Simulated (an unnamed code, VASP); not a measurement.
# Cross-check of SiGe (amorphous Si0.5Ge0.5) between VASP and the unnamed code, part 2 of 2

Wanted: the spread between two codes on one cell, functional and k mesh. The cell is taken from a series of runs on this material, whose earlier steps may have relaxed, scaled, displaced or heated it; both programs get it as it stands.

VASP 6.6.1 and the unnamed code.

So far. Step 3 (VASP: single point, PBE, pair 1): The run ends at a pressure of -0.48 GPa, with forces up to 0.96 eV/Å.

**5. VASP: single point, PBE, pair 2**

Level of this step: PBE; plane waves and PAW (Si, Ge_d) (VASP).

A single point takes one fixed geometry, so differences don't come from the geometry; what else differs is listed under the comparison. The cell compared in this pair holds 1587.25 Å³, against 1592.88 Å³ for the pair before.

INCAR

```
SYSTEM = SiGe
PREC = Accurate
ENCUT = 500
EDIFF = 1E-06
NELM = 120
ISMEAR = -1
SIGMA = 0.025
LREAL = Auto
ALGO = Normal
GGA = PE
NBANDS = 376
LORBIT = 11
LWAVE = .FALSE.
LCHARG = .FALSE.
ISIF = 2
LASPH = .TRUE.
GGA_COMPAT = .FALSE.
EFERMI = MIDGAP
NCORE = 2
```

POSCAR

```
SiGe
1.0
   11.3772600000     -0.3210600000     -0.2607700000
   -0.3210600000     11.8184200000     -0.0989200000
   -0.2607700000     -0.0989200000     11.8204900000
Si Ge
36 36
Direct
    0.0229000000      0.3943100000      0.5982700000
    0.3601800000      0.0478800000      0.9415300000
    0.6787600000      0.1184800000      0.3277000000
    0.1070600000      0.7821300000      0.2868400000
    0.1279600000      0.5565300000      0.0656100000
    0.0713800000      0.7482700000      0.7520500000
    0.0678800000      0.8340200000      0.9398900000
    0.6022200000      0.9364700000      0.3775600000
    0.4664700000      0.9227400000      0.8360700000
    0.2169700000      0.3493900000      0.6659600000
    0.8847600000      0.7613700000      0.0058900000
    0.7952200000      0.5660600000      0.5471600000
    0.2075100000      0.3121700000      0.8590800000
    0.2736200000      0.5999900000      0.4692100000
    0.5898700000      0.1803500000      0.6332000000
    0.9343600000      0.5917500000      0.0982200000
    0.8824200000      0.6437200000      0.7247400000
    0.2986500000      0.0527300000      0.2598900000
    0.4080600000      0.7420900000      0.9093600000
    0.7485200000      0.7432300000      0.8449400000
    0.8117900000      0.3700800000      0.4730400000
    0.2395900000      0.6445700000      0.7998600000
    0.4495800000      0.5522800000      0.3836900000
    0.0950400000      0.8686700000      0.5952000000
    0.0679200000      0.1543800000      0.8574300000
    0.6740100000      0.7840000000      0.2747300000
    0.2323000000      0.7975600000      0.4576900000
    0.0942800000      0.4881800000      0.4249600000
    0.6272200000      0.2628600000      0.4548500000
    0.1308500000      0.4915900000      0.8831300000
    0.6074100000      0.1413700000      0.1403900000
    0.9067300000      0.1963000000      0.9792800000
    0.3953300000      0.7932400000      0.1047100000
    0.9481900000      0.4637600000      0.7789700000
    0.9939700000      0.2244100000      0.1785400000
    0.1542700000      0.0159600000      0.9616400000
    0.5903400000      0.5907100000      0.5539900000
    0.8199900000      0.6918600000      0.3938100000
    0.2890000000      0.4698900000      0.1687400000
    0.2880200000      0.2250000000      0.3688200000
    0.4698900000      0.3493700000      0.3400100000
    0.8026200000      0.8812900000      0.1432000000
    0.3172000000      0.5310400000      0.6567200000
    0.5740800000      0.3079900000      0.7950000000
    0.4987100000      0.3258000000      0.1201700000
    0.8952500000      0.1259900000      0.3434500000
    0.9803900000      0.6098400000      0.2997400000
    0.2574800000      0.1801300000      0.5695700000
    0.7536400000      0.0518500000      0.0281100000
    0.6860500000      0.9508500000      0.8462200000
    0.8892400000      0.3881800000      0.2684200000
    0.9213100000      0.1969500000      0.5525500000
    0.7290500000      0.9286800000      0.5488500000
    0.1848800000      0.7570700000      0.0980100000
    0.1060000000      0.0450000000      0.1637700000
    0.5185200000      0.4953100000      0.7237200000
    0.5719900000      0.6248000000      0.8865700000
    0.7809200000      0.4444300000      0.0806400000
    0.7616500000      0.0838000000      0.6873800000
    0.5075800000      0.6585900000      0.2164300000
    0.9672900000      0.9290700000      0.2807600000
    0.3897400000      0.9410200000      0.4069700000
    0.9130000000      0.8635900000      0.4783900000
    0.3834100000      0.8491300000      0.6586500000
    0.7953500000      0.3484800000      0.8902000000
    0.0850900000      0.0771400000      0.6552500000
    0.4009800000      0.2528700000      0.9298600000
    0.5873300000      0.7880000000      0.6296300000
    0.4219300000      0.0516000000      0.5914100000
    0.4390400000      0.0034200000      0.1236500000
    0.1463400000      0.3526200000      0.2802200000
    0.5878600000      0.5243400000      0.0747600000
```

KPOINTS

```
Automatic mesh
0
Gamma
1 1 1
0 0 0
```

Potentials, in the order of the species: Si and Ge_d (PBE family, release 64).

The run is started by

```
mpirun -np 8 vasp_gam
```

Numbers of over 12 decimals in the logs are rounded to 6 here.

The program printed:

```text
[... set-up lines as in an earlier step ...]
 entering main loop
       N       E                     dE             d eps       ncg     rms          rms(c)
DAV:   1     0.144064779630E+05    0.14406E+05   -0.23945E+05   816   0.421E+03
DAV:   2     0.313423126674E+04   -0.11272E+05   -0.10952E+05   752   0.109E+03
DAV:   3     0.209504450387E+03   -0.29247E+04   -0.28019E+04   816   0.310E+02
DAV:   4    -0.305620191172E+03   -0.51512E+03   -0.48499E+03   912   0.127E+02
[...]
DAV:  16    -0.340898316915E+03   -0.30507E-04   -0.26872E-04  1032   0.729E-02    0.589E-03
DAV:  17    -0.340898321381E+03   -0.44662E-05   -0.25399E-05   832   0.277E-02    0.259E-03
DAV:  18    -0.340898322238E+03   -0.85687E-06   -0.68729E-06   688   0.204E-02
   1 F= -.34089832E+03 E0= -.34089738E+03  d E =-.188512E-02
```

Hardware: 8 MPI ranks of Intel Xeon Platinum 8488C (Sapphire Rapids), shared host.

From OUTCAR (step 5):

```text
 POSITION                                       TOTAL-FORCE (eV/Angst)
 -----------------------------------------------------------------------------------
     -0.02207      4.59359      7.02687        -0.000700      0.002397      0.002057
      3.83697      0.35709     11.03069        -0.002700      0.000901      0.008941
      7.59894      1.14991      3.68485         0.000212     -0.003079      0.001534
      0.89214      9.18079      3.28530         0.001321     -0.000363      0.001897
      1.26005      6.52973      0.68712         0.008106     -0.005103     -0.000835
      0.37576      8.74606      8.79697        -0.001655      0.002017      0.004342
      0.25942      9.74203     11.00976         0.005683     -0.002585      0.002650
      6.45249     10.83690      4.21327         0.003227      0.002443      0.004475
      4.79287     10.67286      9.66984         0.002535     -0.003459      0.016187
      2.18269      3.99370      7.78083        -0.000257      0.000656     -0.002862
      9.82016      8.71355     -0.23641        -0.004605      0.002147      0.001743
      8.72300      6.38050      6.20434        -0.003693      0.006208     -0.005181
      2.03665      3.53775     10.06975         0.000483      0.002602     -0.006573
      2.79806      6.95667      5.41559         0.002881     -0.002206      0.010305
[...]
-----------------------------------------------------------------------------------
    total drift:                                0.000778      0.023943     -0.005911

  FREE ENERGIE OF THE ION-ELECTRON SYSTEM (eV)
  ---------------------------------------------------
  free  energy   TOTEN  =      -340.8983222377 eV

  energy  without entropy=     -340.8964371156  energy(sigma->0) =     -340.89737968
```

The run ends at a pressure of -0.08 GPa, with forces up to 0.021 eV/Å.

**6. The unnamed code: single point, PBE, pair 2**

The same cell, functional, mesh and smearing now go to the unnamed code, which takes its cutoff from its data sets.

The cell is taken from a series of runs on this material, whose earlier steps may have relaxed, scaled, displaced or heated it; both programs get it as it stands.

input.yaml

```yaml
crystal:
  lattice:
    - [11.37726, -0.32106, -0.26077]
    - [-0.32106, 11.81842, -0.09892]
    - [-0.26077, -0.09892, 11.82049]
  atoms:
    - { symbol: Si, position: [0.0229, 0.39431, 0.59827] }
    - { symbol: Si, position: [0.36018, 0.04788, 0.94153] }
    - { symbol: Si, position: [0.67876, 0.11848, 0.3277] }
    - { symbol: Si, position: [0.10706, 0.78213, 0.28684] }
    - { symbol: Si, position: [0.12796, 0.55653, 0.06561] }
    - { symbol: Si, position: [0.07138, 0.74827, 0.75205] }
    - { symbol: Si, position: [0.06788, 0.83402, 0.93989] }
    - { symbol: Si, position: [0.60222, 0.93647, 0.37756] }
    - { symbol: Si, position: [0.46647, 0.92274, 0.83607] }
    - { symbol: Si, position: [0.21697, 0.34939, 0.66596] }
    - { symbol: Si, position: [0.88476, 0.76137, 0.00589] }
    - { symbol: Si, position: [0.79522, 0.56606, 0.54716] }
    - { symbol: Si, position: [0.20751, 0.31217, 0.85908] }
    - { symbol: Si, position: [0.27362, 0.59999, 0.46921] }
    - { symbol: Si, position: [0.58987, 0.18035, 0.6332] }
    - { symbol: Si, position: [0.93436, 0.59175, 0.09822] }
    - { symbol: Si, position: [0.88242, 0.64372, 0.72474] }
    - { symbol: Si, position: [0.29865, 0.05273, 0.25989] }
    - { symbol: Si, position: [0.40806, 0.74209, 0.90936] }
    - { symbol: Si, position: [0.74852, 0.74323, 0.84494] }
    - { symbol: Si, position: [0.81179, 0.37008, 0.47304] }
    - { symbol: Si, position: [0.23959, 0.64457, 0.79986] }
    - { symbol: Si, position: [0.44958, 0.55228, 0.38369] }
    - { symbol: Si, position: [0.09504, 0.86867, 0.5952] }
    - { symbol: Si, position: [0.06792, 0.15438, 0.85743] }
    - { symbol: Si, position: [0.67401, 0.784, 0.27473] }
    - { symbol: Si, position: [0.2323, 0.79756, 0.45769] }
    - { symbol: Si, position: [0.09428, 0.48818, 0.42496] }
    - { symbol: Si, position: [0.62722, 0.26286, 0.45485] }
    - { symbol: Si, position: [0.13085, 0.49159, 0.88313] }
    - { symbol: Si, position: [0.60741, 0.14137, 0.14039] }
    - { symbol: Si, position: [0.90673, 0.1963, 0.97928] }
    - { symbol: Si, position: [0.39533, 0.79324, 0.10471] }
    - { symbol: Si, position: [0.94819, 0.46376, 0.77897] }
    - { symbol: Si, position: [0.99397, 0.22441, 0.17854] }
    - { symbol: Si, position: [0.15427, 0.01596, 0.96164] }
    - { symbol: Ge, position: [0.59034, 0.59071, 0.55399] }
    - { symbol: Ge, position: [0.81999, 0.69186, 0.39381] }
    - { symbol: Ge, position: [0.289, 0.46989, 0.16874] }
    - { symbol: Ge, position: [0.28802, 0.225, 0.36882] }
    - { symbol: Ge, position: [0.46989, 0.34937, 0.34001] }
    - { symbol: Ge, position: [0.80262, 0.88129, 0.1432] }
    - { symbol: Ge, position: [0.3172, 0.53104, 0.65672] }
    - { symbol: Ge, position: [0.57408, 0.30799, 0.795] }
    - { symbol: Ge, position: [0.49871, 0.3258, 0.12017] }
    - { symbol: Ge, position: [0.89525, 0.12599, 0.34345] }
    - { symbol: Ge, position: [0.98039, 0.60984, 0.29974] }
    - { symbol: Ge, position: [0.25748, 0.18013, 0.56957] }
    - { symbol: Ge, position: [0.75364, 0.05185, 0.02811] }
    - { symbol: Ge, position: [0.68605, 0.95085, 0.84622] }
    - { symbol: Ge, position: [0.88924, 0.38818, 0.26842] }
    - { symbol: Ge, position: [0.92131, 0.19695, 0.55255] }
    - { symbol: Ge, position: [0.72905, 0.92868, 0.54885] }
    - { symbol: Ge, position: [0.18488, 0.75707, 0.09801] }
    - { symbol: Ge, position: [0.106, 0.045, 0.16377] }
    - { symbol: Ge, position: [0.51852, 0.49531, 0.72372] }
    - { symbol: Ge, position: [0.57199, 0.6248, 0.88657] }
    - { symbol: Ge, position: [0.78092, 0.44443, 0.08064] }
    - { symbol: Ge, position: [0.76165, 0.0838, 0.68738] }
    - { symbol: Ge, position: [0.50758, 0.65859, 0.21643] }
    - { symbol: Ge, position: [0.96729, 0.92907, 0.28076] }
    - { symbol: Ge, position: [0.38974, 0.94102, 0.40697] }
    - { symbol: Ge, position: [0.913, 0.86359, 0.47839] }
    - { symbol: Ge, position: [0.38341, 0.84913, 0.65865] }
    - { symbol: Ge, position: [0.79535, 0.34848, 0.8902] }
    - { symbol: Ge, position: [0.08509, 0.07714, 0.65525] }
    - { symbol: Ge, position: [0.40098, 0.25287, 0.92986] }
    - { symbol: Ge, position: [0.58733, 0.788, 0.62963] }
    - { symbol: Ge, position: [0.42193, 0.0516, 0.59141] }
    - { symbol: Ge, position: [0.43904, 0.00342, 0.12365] }
    - { symbol: Ge, position: [0.14634, 0.35262, 0.28022] }
    - { symbol: Ge, position: [0.58786, 0.52434, 0.07476] }
kpoints:
  mp_grid: { grid: [1, 1, 1] }
hamiltonian:
  xc: pbe
scf:
  occupations: { method: fermi_dirac, width: 0.025 }
output:
  forces: true
  stress: true
  populations: true
  dos:
    method: { smearing: { sigma: 0.08 } }
    de: 0.05
    projected: { site_lists: { Ge: [Ge], Si: [Si] } }
  eigenvalues: true
  write_density: true
  write_potential: true
  volumetric_format: npy
```

The run is started by

```
dft run input.yaml --threads 4 --pin off --max-ram 8192MiB --backend cpu --events-out ev --progress --plain --runs-dir out
```

The program printed:

```text
[...]
Crystal: 72 atoms, lattice volume = 1587.248 Å³
Basis set: ecut = 420 eV, 31011 PW (Γ), exchange–correlation on 160×160×160 points (8 copies of the dense FFT grid, shifted against one another)
Bands: 396, of which v1, the nominal top of the filled ones, is band 324 counted from 1 (323 counted from 0)
Symmetry: 1 space group operations
[...]
k-points: 1
[...]
--- Löwdin populations: 72 sites ---
  site symbol       q [e]
     0     Si      3.9891
     1     Si      3.9584
     2     Si      3.9443
     3     Si      3.9159
     4     Si      3.9425
     5     Si      3.9450
     6     Si      3.9387
     7     Si      3.9151
[...]
68     Ge     13.9779
    69     Ge     14.0497
    70     Ge     13.9916
    71     Ge     13.9625
  spilling = 0.003727 (of n_electrons = 648.000000)
[key lines of the parts left out:]
SCF converged after 11 iterations
Free energy (F): -177491.523976 eV
Fermi energy:    7.001230 eV
P = ⅓ Tr σ = 0.0119 GPa (0.119 kbar)
```

Elapsed: 28 s, on 4 threads of Arm Neoverse V1, shared host; peak memory 2 GiB.

**7. Side by side**

What differs besides the data sets and the points named for the pairs above, as far as they apply: the cutoff is 420 eV in the unnamed code and 500 eV in VASP (PREC = Accurate, projectors in real space). Total energies have different zeros and are not compared.

The two programs side by side:

```csv
quantity,unnamed code,VASP,difference
pressure (GPa),0.01,-0.08,+0.09
gap on the k mesh (eV),0.312,0.311,+0.001
```

The largest component of a force difference here is 9 meV/Å. A gap on the mesh is an upper bound, since the band edges may lie between its points.

**8. Results**

* r.m.s. force difference (single point, PBE, pair 1): 1.1 % of the r.m.s. force
* difference in gap on the k mesh (single point, PBE, pair 2): 9.7e-4 eV

**Reading.** The r.m.s. force difference is 1.1 % of the r.m.s. force (single point, PBE, pair 1), within the 3 % picked in this series as the mark of a large difference. Such differences can come from data sets, numerical settings and the points named under the comparisons, not from the functional's error against experiment.

[Lines on the potential files, build, host, timing and source positions are cut from VASP's logs without a mark.]

[Logs are printed without paths, hosts, clocks, repeated set-up lines and the standing remarks that a program may print on its own settings, such as how far it seeks lower states.]

[Hosts, paths, dates, database ids (printed as entryN), source tags and the programs' standing remarks are cut or masked in the printed files.]

[VASP runs that did not converge can be left out without a line of their own.]
